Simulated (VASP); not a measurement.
Consider the following.

```
CELL_PARAMETERS angstrom
      0.00000     5.42710     5.42710
      5.42710     0.00000     5.42710
      5.42710     5.42710     0.00000
ATOMIC_POSITIONS crystal
  Cd 0.00000 0.00000 0.00000
  Cd 0.25000 0.25000 0.25000
  In 0.62500 0.12500 0.62500
  In 0.12500 0.62500 0.62500
  In 0.62500 0.62500 0.12500
  In 0.62500 0.62500 0.62500
  S  0.38440 0.84680 0.38440
  S  0.40320 0.86560 0.86560
  S  0.38440 0.38440 0.84680
  S  0.86560 0.40320 0.86560
  S  0.38440 0.38440 0.38440
  S  0.86560 0.86560 0.86560
  S  0.84680 0.38440 0.38440
  S  0.86560 0.86560 0.40320
```

Computed with PBEsol GGA, VASP's PBE PAW potentials (set 64) (plane waves; VASP). Numerical set-up: LREAL = Auto, 400 eV cut-off, 7×7×7 Γ-centred mesh, Gaussian smearing of 0.010 eV, potentials Cd In_d S.

What does the run give for the energy per atom (σ→0)?

The energy per atom (σ→0) is -4.152 eV/atom.

The compound is CdIn2S4 in the spinel structure. It was relaxed first.
